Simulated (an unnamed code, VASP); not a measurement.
# Cross-check of CuF between VASP and the unnamed code, part 2 of 2

Aim: how closely do two programs agree when they are given the same cell, functional and k mesh? The cell is generated by rule, not measured, and may not be a known phase. The cell is taken from a series of runs on this material, whose earlier steps may have relaxed, scaled, displaced or heated it; both programs get it as it stands.

VASP 6.6.1 and the unnamed code.

So far. Step 2 (unnamed code: single point, PBE, pair 1): The run ends at a pressure of -0.26 GPa, with forces up to 0.20 eV/Å.

### Step 5. VASP: single point, PBE, pair 2

Level of this step: PBE, no spin polarisation; plane waves and PAW (Cu, F); invented cell (VASP).

With cell and atoms fixed, the geometry can't cause a difference; cores, projectors, grids and the points listed under the comparison can.

File INCAR:

```
SYSTEM = CuF
PREC = Accurate
ENCUT = 600
EDIFF = 1E-06
NELM = 120
ISMEAR = 1
SIGMA = 0.15
LREAL = .FALSE.
ALGO = Normal
GGA = PE
NBANDS = 66
LASPH = .TRUE.
LORBIT = 11
LWAVE = .FALSE.
LCHARG = .FALSE.
ISIF = 2
GGA_COMPAT = .FALSE.
KPAR = 2
```

File POSCAR:

```
CuF
1.0
   -3.5336794622      0.0000000000      0.0000000000
    0.0000000000      0.0000000000     -5.5322317470
    1.7668397310     -9.1807685493      0.0000000000
Cu F
6 6
Direct
    0.1695132188      0.7500000000      0.4444461399
    0.5460088853      0.7500000000      0.1111128066
    0.9511472791      0.7500000000      0.7777794733
    0.8400361680      0.2500000000      0.5555572511
    0.1015644409      0.2500000000      0.2222239177
    0.3917354410      0.2500000000      0.8888905844
    0.7279141583      0.7500000000      0.5555572511
    0.1201384228      0.7500000000      0.2222239177
    0.4852831318      0.7500000000      0.8888905844
    0.2630609096      0.2500000000      0.4444461399
    0.5645828673      0.2500000000      0.1111128066
    0.8390252694      0.2500000000      0.7777794733
```

File KPOINTS:

```
Automatic mesh
0
Gamma
10 6 10
0 0 0
```

The projector-augmented-wave data sets are Cu and F (PBE family, release 64).

Run with:

```
mpirun -np 2 vasp_std
```

Numbers of over 12 decimals in the logs are rounded to 6 here.

The log of the run:

```text
[... set-up lines as in an earlier step ...]
 entering main loop
       N       E                     dE             d eps       ncg     rms          rms(c)
DAV:   1     0.154672674867E+04    0.15467E+04   -0.52567E+04 16368   0.257E+03
DAV:   2     0.331345366019E+03   -0.12154E+04   -0.11416E+04 16568   0.610E+02
DAV:   3    -0.694668561639E+01   -0.33829E+03   -0.32297E+03 20548   0.318E+02
DAV:   4    -0.471999086409E+02   -0.40253E+02   -0.38810E+02 25382   0.116E+02
[...]
DAV:  16    -0.430176558670E+02   -0.59285E-05   -0.54631E-05 23366   0.106E-01    0.835E-03
DAV:  17    -0.430176573352E+02   -0.14682E-05   -0.11847E-05 18338   0.646E-02    0.599E-03
DAV:  18    -0.430176570744E+02    0.26081E-06   -0.44128E-06 15402   0.430E-02
   1 F= -.43017657E+02 E0= -.43018257E+02  d E =0.180093E-02
```

OUTCAR, selected parts (step 5):

```text
  Total        0.4879161     -1.7162406     -0.7460442     -0.0000000      0.0000000      0.0000000
  in kB        4.3556122    -15.3208265     -6.6599132     -0.0000000      0.0000000      0.0000000
  external PRESSURE =      -5.8750425 kB  Pullay stress =       0.0000000 kB

 POSITION                                       TOTAL-FORCE (eV/Angst)
 -----------------------------------------------------------------------------------
      0.18626     -4.08036     -4.14917         0.262085     -0.041398      0.000000
     -1.73310     -1.02010     -4.14917         0.025691      0.090831      0.000000
     -1.98684     -7.14061     -4.14917        -0.155828      0.216352      0.000000
     -1.98684     -5.10044     -1.38306        -0.155828     -0.216352      0.000000
      0.03374     -2.04019     -1.38306         0.025691     -0.090831      0.000000
      0.18626     -8.16070     -1.38306         0.262085      0.041398      0.000000
     -1.59063     -5.10044     -4.14917        -0.002668     -0.144498      0.000000
     -0.03190     -2.04019     -4.14917         0.013745     -0.105895      0.000000
     -0.14431     -8.16070     -4.14917        -0.143025     -0.062424      0.000000
     -0.14431     -4.08036     -1.38306        -0.143025      0.062424      0.000000
     -1.79874     -1.02010     -1.38306         0.013745      0.105895      0.000000
     -1.59063     -7.14061     -1.38306        -0.002668      0.144498      0.000000
 -----------------------------------------------------------------------------------
    total drift:                               -0.000005     -0.000111     -0.000000

  FREE ENERGIE OF THE ION-ELECTRON SYSTEM (eV)
  ---------------------------------------------------
  free  energy   TOTEN  =       -43.0176570744 eV

  energy  without entropy=      -43.0194580061  energy(sigma->0) =      -43.01825738

[... 2 parts as in an earlier step ...]

[... 1 further part left out ...]
[key lines of the parts left out:]
E-fermi :   2.4715
```

The run ends at a pressure of -0.59 GPa, with forces up to 0.27 eV/Å.

### Step 6. The unnamed code: single point, PBE, pair 2

The same cell, functional, mesh and smearing now go to the unnamed code, which takes its cutoff from its data sets.

The cell is taken from a series of runs on this material, whose earlier steps may have relaxed, scaled, displaced or heated it; both programs get it as it stands.

File input.yaml:

```yaml
crystal:
  lattice:
    - [-3.5336794622, 0.0, 0.0]
    - [0.0, 0.0, -5.532231747]
    - [1.766839731, -9.1807685493, 0.0]
  atoms:
    - { symbol: Cu, position: [0.1695115232, 0.75, 0.4444444444] }
    - { symbol: Cu, position: [0.5460073096, 0.75, 0.1111111111] }
    - { symbol: Cu, position: [0.9511459217, 0.75, 0.7777777778] }
    - { symbol: Cu, position: [0.8400358299, 0.25, 0.5555555556] }
    - { symbol: Cu, position: [0.101564321, 0.25, 0.2222222222] }
    - { symbol: Cu, position: [0.391735441, 0.25, 0.8888888889] }
    - { symbol: F, position: [0.7279129349, 0.75, 0.5555555556] }
    - { symbol: F, position: [0.1201370008, 0.75, 0.2222222222] }
    - { symbol: F, position: [0.4852815887, 0.75, 0.8888888889] }
    - { symbol: F, position: [0.2630607571, 0.25, 0.4444444444] }
    - { symbol: F, position: [0.5645825938, 0.25, 0.1111111111] }
    - { symbol: F, position: [0.8390247973, 0.25, 0.7777777778] }
kpoints:
  mp_grid: { grid: [10, 6, 10] }
hamiltonian:
  xc: pbe
scf:
  occupations: { method: methfessel_paxton, width: 0.15 }
output:
  forces: true
  stress: true
  eigenvalues: true
```

Run with:

```
dft run input.yaml --threads 4 --pin off --max-ram 7168MiB --backend cpu --events-out ev --progress --plain --runs-dir out
```

The log of the run:

```text
[...]
Crystal: 12 atoms, lattice volume = 179.476 Å³
Basis set: ecut = 420 eV, 3469 PW (Γ), exchange–correlation on 48×80×128 points (8 copies of the dense FFT grid, shifted against one another)
Bands: 94, of which v1, the nominal top of the filled ones, is band 78 counted from 1 (77 counted from 0)
Symmetry: 4 space group operations
[...]
k-point 0: bands = [... 74 lower, 6.5268, 6.8532, 6.8942, 6.9218, 6.9404, 8.3608, 8.3719, 10.0101, ... 12 higher]
  k-point 1: bands = [... 74 lower, 6.5556, 6.8432, 6.8887, 6.9139, 6.9350, 8.0156, 8.7404, 10.0349, ... 12 higher]
  k-point 2: bands = [... 74 lower, 6.6097, 6.8138, 6.8724, 6.8875, 6.9256, 7.6975, 9.1290, 10.1087, ... 12 higher]
  k-point 123: bands = [... 74 lower, 6.2942, 6.2992, 6.3190, 6.3217, 10.1710, 10.1822, 10.6322, 10.6837, ... 12 higher]
[key lines of the parts left out:]
SCF converged after 9 iterations
Free energy (F): -44594.049846 eV
Fermi energy:    6.912277 eV
P = ⅓ Tr σ = -0.6088 GPa (-6.088 kbar)
```

The job ended after 57 s (4 threads of Arm Neoverse V2, shared host).

The run ends at a pressure of -0.61 GPa, with forces up to 0.27 eV/Å.

### Step 7. Side by side

What differs besides the data sets and the points named for the pairs above, as far as they apply: the data sets hold 156 valence electrons in the unnamed code (on its default PAW (the set named soft_2) files) and 108 in VASP. Total energies have different zeros and are not compared.

Both answers:

```tsv
quantity	unnamed code	VASP	difference
pressure (GPa)	-0.61	-0.59	-0.02
```

Forces on 7 of the 12 atoms, those with the largest forces and the largest differences (eV/Å; atoms numbered as in POSCAR):

```tsv
atom	unnamed code x, y, z	VASP x, y, z
Cu1	0.265, -0.044, 0.000	0.262, -0.041, 0.000
Cu3	-0.182, 0.204, 0.000	-0.156, 0.216, 0.000
Cu4	-0.182, -0.204, 0.000	-0.156, -0.216, 0.000
Cu6	0.265, 0.044, 0.000	0.262, 0.041, 0.000
F7	-0.011, -0.136, 0.000	-0.003, -0.144, 0.000
F9	-0.112, -0.057, 0.000	-0.143, -0.062, 0.000
F10	-0.112, 0.057, 0.000	-0.143, 0.062, 0.000
```

The forces differ by 13 meV/Å r.m.s., which is 11.9 % of the r.m.s. force of 0.107 eV/Å (both taken over all components).

### Step 8. What the set-up changes

Further runs change the set-up of one program: the unnamed code's method, potentials or start, or VASP's data sets, cutoff or form of LDA. The table gives the unnamed code less VASP for each quantity, since a change that brings one quantity closer may part another.

```tsv
run	r.m.s. force difference (meV/Å)	pressure (GPa)
as above	13	-0.021
VASP with the data sets Cu_sv_GW and F and a cutoff of 700 eV	4.9	2.2
```

### Step 9. Summary of results

```json
{"r.m.s. force difference (single point, PBE, pair 1)": "7.7 meV/Å", "r.m.s. force difference (single point, PBE, pair 2)": "13 meV/Å"}
```

In words: The r.m.s. force difference is 13 meV/Å (single point, PBE, pair 2), beyond the 12 meV/Å picked in this series as the mark of a large difference. The data sets hold unlike numbers of valence electrons (156 in the unnamed code and 108 in VASP), so part of the differences may come from the potentials. Single point, PBE, pair 2, VASP with the data sets Cu_sv_GW and F and a cutoff of 700 eV: r.m.s. force difference goes from 13 to 4.9 meV/Å; the difference in pressure goes from -0.021 to 2.2 GPa. How closely two codes agree says nothing of how well the functional describes the real material.

[Lines on the potential files, build, host, timing and source positions are cut from VASP's logs without a mark.]

[Logs are printed without paths, hosts, clocks, repeated set-up lines and the standing remarks that a program may print on its own settings, such as how far it seeks lower states.]

[Hosts, paths, dates, database ids (printed as entryN), source tags and the programs' standing remarks are cut or masked in the printed files.]

[VASP runs that did not converge can be left out without a line of their own.]
